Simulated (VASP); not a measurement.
Method: PBE GGA, VASP's PBE PAW potentials (set 64) (plane waves; VASP).

The input files of a VASP run:

### INCAR
```
! general
SYSTEM =Sb2S3
PREC   =Accurate
ENCUT  =300
LREAL  =Auto
LASPH  =.TRUE.

! electronic loop
EDIFF  =1E-6
NELM   =100
ALGO   =Normal
LMAXMIX=4

! smearing
ISMEAR =-1
SIGMA  =0.05

! functional
GGA    =PE

! ions
ISIF   =2

! output
LWAVE  =.FALSE.
LCHARG =.FALSE.
```

KPOINTS:
```
Automatic
0
G
 1 3 1
0 0 0
```

### POSCAR
```
Sb2S3
1
   12.0137020000     0.0000000000     0.0000000000
    0.0000000000     3.9143200000     0.0000000000
    0.0000000000     0.0000000000    11.5728850000
Sb S
8 12
Direct
  0.8573500000   0.7500000000   0.4655800000
  0.1426500000   0.2500000000   0.5344200000
  0.6426500000   0.2500000000   0.9655800000
  0.3573500000   0.7500000000   0.0344200000
  0.9669400000   0.2500000000   0.1730800000
  0.0330600000   0.7500000000   0.8269200000
  0.5330600000   0.7500000000   0.6730800000
  0.4669400000   0.2500000000   0.3269200000
  0.8759300000   0.7500000000   0.0614700000
  0.1240700000   0.2500000000   0.9385300000
  0.6240700000   0.2500000000   0.5614700000
  0.3759300000   0.7500000000   0.4385300000
  0.0485400000   0.7500000000   0.3792300000
  0.9514600000   0.2500000000   0.6207700000
  0.4514600000   0.2500000000   0.8792300000
  0.5485400000   0.7500000000   0.1207700000
  0.3002500000   0.2500000000   0.1885500000
  0.6997500000   0.7500000000   0.8114500000
  0.1997500000   0.7500000000   0.6885500000
  0.8002500000   0.2500000000   0.3114500000
```

POTCAR, in this order: Sb S (PBE.64 set). Program: vasp_std.

Output

**OSZICAR**
```
       N       E                     dE             d eps       ncg     rms          rms(c)
DAV:   1     0.529570197545E+03    0.52957E+03   -0.31236E+04   268   0.889E+02
DAV:   2    -0.279015201132E+02   -0.55747E+03   -0.54064E+03   325   0.200E+02
DAV:   3    -0.900172626813E+02   -0.62116E+02   -0.61192E+02   317   0.705E+01
DAV:   4    -0.921764920074E+02   -0.21592E+01   -0.21373E+01   352   0.140E+01
DAV:   5    -0.922535870011E+02   -0.77095E-01   -0.76954E-01   328   0.252E+00    0.189E+01
DAV:   6    -0.874896392547E+02    0.47639E+01   -0.15425E+01   320   0.956E+00    0.145E+01
DAV:   7    -0.875745556555E+02   -0.84916E-01   -0.26825E+00   344   0.408E+00    0.567E+00
DAV:   8    -0.875652405439E+02    0.93151E-02   -0.19728E-01   368   0.136E+00    0.175E+00
DAV:   9    -0.875685374684E+02   -0.32969E-02   -0.32076E-02   344   0.656E-01    0.384E-01
DAV:  10    -0.875693838099E+02   -0.84634E-03   -0.43409E-03   312   0.209E-01    0.195E-01
DAV:  11    -0.875700488954E+02   -0.66509E-03   -0.78674E-04   344   0.105E-01    0.888E-02
DAV:  12    -0.875702517190E+02   -0.20282E-03   -0.21659E-04   304   0.498E-02    0.321E-02
DAV:  13    -0.875703253702E+02   -0.73651E-04   -0.88051E-05   344   0.295E-02    0.178E-02
DAV:  14    -0.875703317130E+02   -0.63428E-05   -0.98216E-06   304   0.101E-02    0.117E-02
DAV:  15    -0.875703379910E+02   -0.62780E-05   -0.79627E-06   304   0.851E-03    0.583E-03
DAV:  16    -0.875703378574E+02    0.13363E-06   -0.39636E-07   192   0.226E-03
   1 F= -.87570338E+02 E0= -.87570338E+02  d E =-.372068E-06
```

File OUTCAR:
```
------------------------ aborting loop because EDIFF is reached ----------------------------------------
  FORCE on cell =-STRESS in cart. coord.  units (eV):
  Direction    XX          YY          ZZ          XY          YZ          ZX
  --------------------------------------------------------------------------------------
  Total       -5.5716178     -5.3569015     -9.4000401      0.0000000      0.0000000      0.0000000
  in kB      -16.4027658    -15.7706439    -27.6735878      0.0000000      0.0000000      0.0000000
  external PRESSURE =     -19.9489992 kB  Pullay stress =       0.0000000 kB
  volume of cell :      544.22
      direct lattice vectors                 reciprocal lattice vectors
    12.013702000  0.000000000  0.000000000     0.083238289  0.000000000  0.000000000
     0.000000000  3.914320000  0.000000000     0.000000000  0.255472215  0.000000000
     0.000000000  0.000000000 11.572885000     0.000000000  0.000000000  0.086408877
  FREE ENERGIE OF THE ION-ELECTRON SYSTEM (eV)
  ---------------------------------------------------
  free  energy   TOTEN  =       -87.5703378574 eV

  energy  without entropy=      -87.5703374853  energy(sigma->0) =      -87.57033767
```
(Selected blocks of OUTCAR.)

The structure comes from a computed database's Sb2S3 entry, a phase known from measurement. The cell was not relaxed at this level. The k-mesh is coarse (spacing up to 0.54 per Å, 2π included), so the numbers may not be converged in it.
